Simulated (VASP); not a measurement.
Set up this calculation in VASP 6.6.1, as the native input.

| Item | Value |
| --- | --- |
| Task | single point |
| Functional | PBE |
| Dispersion | D3(BJ) |
| Potentials or basis | VASP PAW PBE potentials, release 64 (Nb_sv, Te) |
| Cutoff | 520 eV |
| k mesh | 15 × 15 × 1 |
| Occupations | gaussian, width 0.1 eV |
| Spin | no spin polarisation |
| Dipole correction | yes |
| Further INCAR settings | ALGO = Fast; EDIFF = 1e-06; NBANDS = 20 |

The structure of NbTe2 lies in POSCAR:

```
NbTe2
1.0
    3.8457962295      0.0000000000      0.0000000000
   -1.9228981148      3.3305572325      0.0000000000
    0.0000000000      0.0000000000     32.0000000000
Nb Te
1 2
Direct
    0.0000000000      0.0000000000      0.5000000000
    0.3333333333      0.6666666667      0.5550719299
    0.6666666667      0.3333333333      0.4449280701
```

The cell was built by a generator and needn't be a form met in nature.

The cell isn't the ideal one: biaxial strain +0.070, atoms relaxed.

These files were run (other wordings do the same):

INCAR

```
SYSTEM = NbTe2
PREC = Accurate
ENCUT = 520
EDIFF = 1E-6
ISMEAR = 0
SIGMA = 0.1
LREAL = .FALSE.
LASPH = .TRUE.
NELM = 100
ALGO = Fast
ISIF = 2
LWAVE = .FALSE.
LCHARG = .FALSE.
LDIPOL = .TRUE.
IDIPOL = 3
DIPOL = 0.5 0.5 0.500
GGA = PE
IVDW = 12
NBANDS = 20
```

KPOINTS

```
regular mesh
0
G
  15 15 1
  0 0 0
```

Potentials or basis: VASP PAW PBE potentials, release 64 (Nb_sv, Te).

The run is started by

```bash
$ cat potpaw_PBE.64/Nb_sv/POTCAR potpaw_PBE.64/Te/POTCAR > POTCAR
$ mpirun -np 1 vasp_std > vasp.out
```

Results of the run:

```yaml
Band_gap_on_the_k_mesh: none (metal or under the smearing width)
Dispersion_energy_per_atom: -0.355 eV
```

It took 6.5 min on 1 thread of Intel(R) Xeon(R) Platinum 8488C (Sapphire Rapids), with other jobs on the host, peak memory 0.63 GiB.
